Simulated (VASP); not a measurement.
Output of a VASP run:

OUTCAR:
```
 ion  position               nearest neighbor table
   1  0.000  0.000  0.000-   4 2.97   5 2.97   5 2.97   4 2.97   5 2.97   4 2.97   2 3.61   3 3.61
                             3 3.61   2 3.61   2 3.61   3 3.61
   2  0.333  0.667  0.632-   5 2.76   5 2.76   5 2.76   4 2.86   3 3.14   3 3.14   3 3.14   1 3.61
                             1 3.61   1 3.61
   3  0.667  0.333  0.368-   4 2.76   4 2.76   4 2.76   5 2.86   2 3.14   2 3.14   2 3.14   1 3.61
                             1 3.61   1 3.61
   4  0.333  0.667  0.219-   3 2.76   3 2.76   3 2.76   2 2.86   1 2.97   1 2.97   1 2.97
   5  0.667  0.333  0.781-   2 2.76   2 2.76   2 2.76   3 2.86   1 2.97   1 2.97   1 2.97
  LATTYP: Found a hexagonal cell.
 ALAT       =     4.4254409262
 C/A-ratio  =     1.5681122445
 Subroutine PRICEL returns:
 Original cell was already a primitive cell.
 Subroutine GETGRP returns: Found 12 space group operations
The static configuration has the point symmetry D_3d.
The dynamic configuration has the point symmetry D_3d.
 Subroutine INISYM returns: Found 12 space group operations
 Subroutine IBZKPT returns following result:
 Found     40 irreducible k-points:

 Following reciprocal coordinates:
            Coordinates               Weight
  0.000000  0.000000  0.000000      1.000000
  0.125000 -0.000000  0.000000      6.000000
  0.250000 -0.000000  0.000000      6.000000
  0.375000 -0.000000  0.000000      6.000000
  0.500000 -0.000000  0.000000      3.000000
  0.125000  0.125000  0.000000      6.000000
  0.250000  0.125000  0.000000     12.000000
  0.375000  0.125000  0.000000     12.000000
  0.250000  0.250000  0.000000      6.000000
  0.375000  0.250000  0.000000      6.000000
  0.000000  0.000000  0.200000      2.000000
  0.125000 -0.000000  0.200000      6.000000
 -0.000000  0.125000  0.200000      6.000000
  0.250000 -0.000000  0.200000      6.000000
 -0.000000  0.250000  0.200000      6.000000
  0.375000 -0.000000  0.200000      6.000000
 -0.000000  0.375000  0.200000      6.000000
  0.500000 -0.000000  0.200000      6.000000
  0.125000  0.125000  0.200000     12.000000
  0.250000  0.125000  0.200000     12.000000
 -0.125000  0.375000  0.200000     12.000000
  0.375000  0.125000  0.200000     12.000000
 -0.125000  0.500000  0.200000     12.000000
  0.250000  0.250000  0.200000     12.000000
  0.375000  0.250000  0.200000     12.000000
  0.000000  0.000000  0.400000      2.000000
  0.125000 -0.000000  0.400000      6.000000
 -0.000000  0.125000  0.400000      6.000000
  0.250000 -0.000000  0.400000      6.000000
 -0.000000  0.250000  0.400000      6.000000
  0.375000 -0.000000  0.400000      6.000000
 -0.000000  0.375000  0.400000      6.000000
  0.500000 -0.000000  0.400000      6.000000
  0.125000  0.125000  0.400000     12.000000
  0.250000  0.125000  0.400000     12.000000
 -0.125000  0.375000  0.400000     12.000000
  0.375000  0.125000  0.400000     12.000000
 -0.125000  0.500000  0.400000     12.000000
  0.250000  0.250000  0.400000     12.000000
  0.375000  0.250000  0.400000     12.000000
   k-points           NKPTS =     40   k-points in BZ     NKDIM =     40   number of bands    NBANDS=     12
   number of dos      NEDOS =    301   number of ions     NIONS =      5
   total plane-waves  NPLWV =  55296
   dimension x,y,z NGX =    32 NGY =   32 NGZ =   54
   dimension x,y,z NGXF=    64 NGYF=   64 NGZF=  108
   ions per type =               3   2
   PREC   = accura    normal or accurate (medium, high low for compatibility)
   ISTART =      0    job   : 0-new  1-cont  2-samecut
   ICHARG =      2    charge: 1-file 2-atom 10-const
   ISPIN  =      1    spin polarized calculation?
   LNONCOLLINEAR =      F non collinear calculations
   LSORBIT =      F    spin-orbit coupling
   INIWAV =      1    electr: 0-lowe 1-rand  2-diag
   ENCUT  =  500.0 eV  36.75 Ry    6.06 a.u.   8.07  8.07 12.65*2*pi/ulx,y,z
   NELM   =    100;   NELMIN=  2; NELMDL= -5     # of ELM steps
   EDIFF  = 0.1E-05   stopping-criterion for ELM
   LREAL  =      F    real-space projection
...
```

**OSZICAR**
```
       N       E                     dE             d eps       ncg     rms          rms(c)
DAV:   1     0.519769623438E+02    0.51977E+02   -0.52699E+03   960   0.995E+02
DAV:   2    -0.120647816285E+02   -0.64042E+02   -0.59315E+02  1144   0.143E+02
DAV:   3    -0.164803998446E+02   -0.44156E+01   -0.41423E+01  1260   0.390E+01
DAV:   4    -0.165646467827E+02   -0.84247E-01   -0.84114E-01  1148   0.563E+00
DAV:   5    -0.165657613249E+02   -0.11145E-02   -0.11145E-02  1164   0.825E-01    0.453E+00
DAV:   6    -0.161052367152E+02    0.46052E+00   -0.58756E-01  1060   0.360E+00    0.284E+00
DAV:   7    -0.159945251988E+02    0.11071E+00   -0.42770E-01  1144   0.315E+00    0.105E+00
DAV:   8    -0.159910613850E+02    0.34638E-02   -0.18190E-02  1100   0.870E-01    0.476E-02
DAV:   9    -0.159909958408E+02    0.65544E-04   -0.79326E-04  1144   0.205E-01    0.311E-02
DAV:  10    -0.159910056351E+02   -0.97944E-05   -0.70379E-05  1152   0.569E-02    0.116E-02
DAV:  11    -0.159910076743E+02   -0.20392E-05   -0.55876E-06  1096   0.160E-02    0.332E-03
DAV:  12    -0.159910075594E+02    0.11487E-06   -0.19311E-06   788   0.823E-03
   1 F= -.12317873E+02 E0= -.12318060E+02  d E =-.123179E+02
       N       E                     dE             d eps       ncg     rms          rms(c)
DAV:   1    -0.159996218938E+02   -0.86142E-02   -0.26391E-03  1108   0.282E-01    0.447E-02
DAV:   2    -0.159995172800E+02    0.10461E-03   -0.18878E-04  1060   0.819E-02    0.267E-02
DAV:   3    -0.159994890668E+02    0.28213E-04   -0.92165E-05  1092   0.452E-02    0.608E-03
DAV:   4    -0.159994876792E+02    0.13876E-05   -0.21073E-06   960   0.110E-02    0.560E-03
DAV:   5    -0.159994863565E+02    0.13228E-05   -0.41699E-07   564   0.467E-03    0.600E-04
DAV:   6    -0.159994863789E+02   -0.22432E-07   -0.91147E-08   528   0.234E-03
   2 F= -.12317977E+02 E0= -.12318170E+02  d E =-.103669E-03
```

**OUTCAR**
```
------------------------ aborting loop because EDIFF is reached ----------------------------------------
  FORCE on cell =-STRESS in cart. coord.  units (eV):
  Direction    XX          YY          ZZ          XY          YZ          ZX
  --------------------------------------------------------------------------------------
  Total        3.6311059      3.6311063      3.6678489      0.0000000      0.0000000      0.0000000
  in kB       49.3154472     49.3154528     49.8144681      0.0000000      0.0000000      0.0000000
  external PRESSURE =      -0.5182106 kB  Pullay stress =      50.0000000 kB
  volume of cell :      117.97
      direct lattice vectors                 reciprocal lattice vectors
     2.214033130 -3.834818090 -0.000000000     0.225832212 -0.130384281 -0.000000000
     2.214033130  3.834818090  0.000000000     0.225832212  0.130384281 -0.000000000
     0.000000000  0.000000000  6.947165473    -0.000000000 -0.000000000  0.143943599
 POSITION                                       TOTAL-FORCE (eV/Angst)
 -----------------------------------------------------------------------------------
      0.00000     -0.00000     -0.00000        -0.000000      0.000000      0.000000
      2.21403      1.27828      4.38949        -0.000000     -0.000000     -0.018312
      2.21403     -1.27828      2.55767         0.000000      0.000000      0.018312
      2.21403      1.27828      1.52434        -0.000000     -0.000000     -0.001280
      2.21403     -1.27828      5.42283         0.000000      0.000000      0.001280
 -----------------------------------------------------------------------------------
    total drift:                                0.000000      0.000000      0.000000
  FREE ENERGIE OF THE ION-ELECTRON SYSTEM (eV)
  ---------------------------------------------------
  free  energy   TOTEN  =       -15.9994863789 eV

  energy  without entropy=      -16.0000648349  energy(sigma->0) =      -15.99967920
  enthalpy is  TOTEN    =       -12.3179767261 eV   P V=        3.6815096528

 reached required accuracy - stopping structural energy minimisation
```
(Selected blocks of OUTCAR.)

**POSCAR**
```
Mg3Sb2
1
    2.2127203744    -3.8325443163     0.0000000000
    2.2127203744     3.8325443163     0.0000000000
   -0.0000000000    -0.0000000000     6.9395881039
Mg Sb
3 2
Direct
  0.0000000000   0.0000000000   0.0000000000
  0.3333330000   0.6666670000   0.6319904657
  0.6666670000   0.3333330000   0.3680095343
  0.3333330000   0.6666670000   0.2194889150
  0.6666670000   0.3333330000   0.7805110850
```

Task: Write an INCAR and KPOINTS that could have produced this output.

Result: This is not unique; one that fits is the input of the run itself, PBEsol GGA, plane waves, VASP's PBE PAW potentials (set 64).

### INCAR
```
# general
SYSTEM =Mg3Sb2
PREC   =Accurate
ENCUT  =500
LREAL  =.False.
LASPH  =.True.

# electronic loop
EDIFF  =1E-6
NELM   =100
ALGO   =Normal
LMAXMIX=4

# smearing
ISMEAR =1
SIGMA  =0.1

# functional
GGA    =PS

# ions
IBRION =2
NSW    =40
ISIF   =3
EDIFFG =-0.02
PSTRESS=50

# output
LWAVE  =.False.
LCHARG =.False.
```

### KPOINTS
```
Automatic mesh
0
Gamma
8 8 5
0 0 0
```

POTCAR, in this order: Mg Sb (PBE.64 set). Program: vasp_std.

The compound is Mg3Sb2 in the a-la2o3 structure. This run relaxes it under an external pressure of 5 GPa. Symmetry was kept, so distortions that lower it aren't found.
